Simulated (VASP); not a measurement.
A VASP calculation is set up with these files.

**KPOINTS**
```
Automatic mesh
0
Monkhorst-Pack
11 10 5
0 0 0
```

File POSCAR:
```
VN
1
    0.0000000000     2.1114000000     2.1114000000
    2.1114000000     0.0000000000     2.1114000000
    2.1114000000     2.1114000000     0.0000000000
V N
1 1
Direct
  0.0000000000   0.0000000000   0.0000000000
  0.5000000000   0.5000000000   0.5000000000
```

**INCAR**
```
SYSTEM = VN
PREC = Accurate
ENCUT = 520
EDIFF = 1E-6
NELM = 100
ALGO = Normal
LREAL = .FALSE.
LASPH = .TRUE.
ISMEAR = 1
SIGMA = 0.1
GGA = PE
LMAXMIX = 4
LWAVE = .FALSE.
LCHARG = .FALSE.
ISIF = 2
```

POTCAR, in this order: V_sv N (PBE.64 set). Program: vasp_std.

Task: Does this input run properly? What does VASP do?

Result: There is a fault: the mesh has unequal divisions along equivalent axes and breaks the lattice's symmetry. The run ends without an error. Against the sound run, the energy per atom (σ→0) falls by 0.004 eV/atom; the pressure decreases by 0.09 GPa.

**standard output**
```
...
 -----------------------------------------------------------------------------
|                                                                             |
|           W    W    AA    RRRRR   N    N  II  N    N   GGGG   !!!           |
|           W    W   A  A   R    R  NN   N  II  NN   N  G    G  !!!           |
|           W    W  A    A  R    R  N N  N  II  N N  N  G       !!!           |
|           W WW W  AAAAAA  RRRRR   N  N N  II  N  N N  G  GGG   !            |
|           WW  WW  A    A  R   R   N   NN  II  N   NN  G    G                |
|           W    W  A    A  R    R  N    N  II  N    N   GGGG   !!!           |
|                                                                             |
|     Your reciprocal lattice and k-lattice belong to different lattice       |
|     classes:                                                                |
|                                                                             |
|        The reciprocal lattice is body-centered cubic,                       |
|        whereas your k-lattice is triclinic.                                 |
|                                                                             |
|     Results are often still useful ...                                      |
|                                                                             |
 -----------------------------------------------------------------------------

 POSCAR, INCAR and KPOINTS ok, starting setup
 WAVECAR not read
 entering main loop
       N       E                     dE             d eps       ncg     rms          rms(c)
DAV:   1     0.147080192456E+03    0.14708E+03   -0.10088E+04  7163   0.156E+03
DAV:   2    -0.165127831341E+02   -0.16359E+03   -0.15848E+03  7683   0.421E+02
DAV:   3    -0.245073344259E+02   -0.79946E+01   -0.78551E+01  7874   0.939E+01
DAV:   4    -0.246333401757E+02   -0.12601E+00   -0.12545E+00  8178   0.113E+01
DAV:   5    -0.246348231862E+02   -0.14830E-02   -0.14830E-02  7987   0.114E+00    0.262E+01
DAV:   6    -0.206686373045E+02    0.39662E+01   -0.35138E+01  9312   0.722E+01    0.110E+01
DAV:   7    -0.194097557512E+02    0.12589E+01   -0.10835E+01  8686   0.395E+01    0.844E+00
DAV:   8    -0.192257221814E+02    0.18403E+00   -0.78604E-01  7620   0.127E+01    0.158E+00
DAV:   9    -0.192237997263E+02    0.19225E-02   -0.28296E-02  7570   0.188E+00    0.496E-01
DAV:  10    -0.192208869693E+02    0.29128E-02   -0.59873E-03  9673   0.114E+00    0.316E-01
DAV:  11    -0.192204239460E+02    0.46302E-03   -0.38379E-03  7275   0.868E-01    0.162E-01
DAV:  12    -0.192203582767E+02    0.65669E-04   -0.16901E-04  7155   0.196E-01    0.853E-02
DAV:  13    -0.192203353674E+02    0.22909E-04   -0.86350E-05  7340   0.132E-01    0.949E-03
DAV:  14    -0.192203354998E+02   -0.13239E-06   -0.14692E-06  5045   0.143E-02

 -----------------------------------------------------------------------------
|                                                                             |
|           W    W    AA    RRRRR   N    N  II  N    N   GGGG   !!!           |
|           W    W   A  A   R    R  NN   N  II  NN   N  G    G  !!!           |
|           W    W  A    A  R    R  N N  N  II  N N  N  G       !!!           |
|           W WW W  AAAAAA  RRRRR   N  N N  II  N  N N  G  GGG   !            |
|           WW  WW  A    A  R   R   N   NN  II  N   NN  G    G                |
|           W    W  A    A  R    R  N    N  II  N    N   GGGG   !!!           |
|                                                                             |
|     Your highest band is occupied at some k-points! Unless you are          |
|     performing a calculation for an insulator or semiconductor, without     |
|     unoccupied bands, you have included TOO FEW BANDS!! Please increase     |
|     the parameter NBANDS in file INCAR to ensure that the highest band      |
|     is unoccupied at all k-points. It is always recommended to include      |
|     a few unoccupied bands to accelerate the convergence of                 |
|     molecular-dynamics runs (even for insulators or semiconductors),        |
|     since the presence of unoccupied bands improves wavefunction            |
|     prediction and helps to suppress 'band-crossings'.                      |
|                                                                             |
 -----------------------------------------------------------------------------

   1 F= -.19220335E+02 E0= -.19220314E+02  d E =-.631109E-04
```

**OUTCAR**
```
------------------------ aborting loop because EDIFF is reached ----------------------------------------
  FORCE on cell =-STRESS in cart. coord.  units (eV):
  Direction    XX          YY          ZZ          XY          YZ          ZX
  --------------------------------------------------------------------------------------
  Total       -2.3475911     -2.3475911     -2.3475911     -0.0000000     -0.0000000      0.0000000
  in kB     -199.7981628   -199.7981628   -199.7981628     -0.0000000     -0.0000000      0.0000000
  external PRESSURE =    -199.7981628 kB  Pullay stress =       0.0000000 kB
  volume of cell :       18.83
      direct lattice vectors                 reciprocal lattice vectors
     0.000000000  2.111400000  2.111400000    -0.236809700  0.236809700  0.236809700
     2.111400000  0.000000000  2.111400000     0.236809700 -0.236809700  0.236809700
     2.111400000  2.111400000  0.000000000     0.236809700  0.236809700 -0.236809700
  FREE ENERGIE OF THE ION-ELECTRON SYSTEM (eV)
  ---------------------------------------------------
  free  energy   TOTEN  =       -19.2203354998 eV

  energy  without entropy=      -19.2202723889  energy(sigma->0) =      -19.22031446
```
(Selected blocks of OUTCAR.)

To mend it, correct KPOINTS.
**KPOINTS**
```
Automatic mesh
0
Gamma
11 11 11
0 0 0
```
The mended run (PBE GGA, plane waves, VASP's PBE PAW potentials (set 64)) converges, and its OSZICAR ends with
```
   1 F= -.19212295E+02 E0= -.19212361E+02  d E =0.197502E-03
```

The compound is VN in the rock salt structure, which distorts at low temperature. The cell was not relaxed at this level. The run is not spin-polarised, so no magnetic state was tried. VASP warned that the highest band is occupied, so more bands are needed.
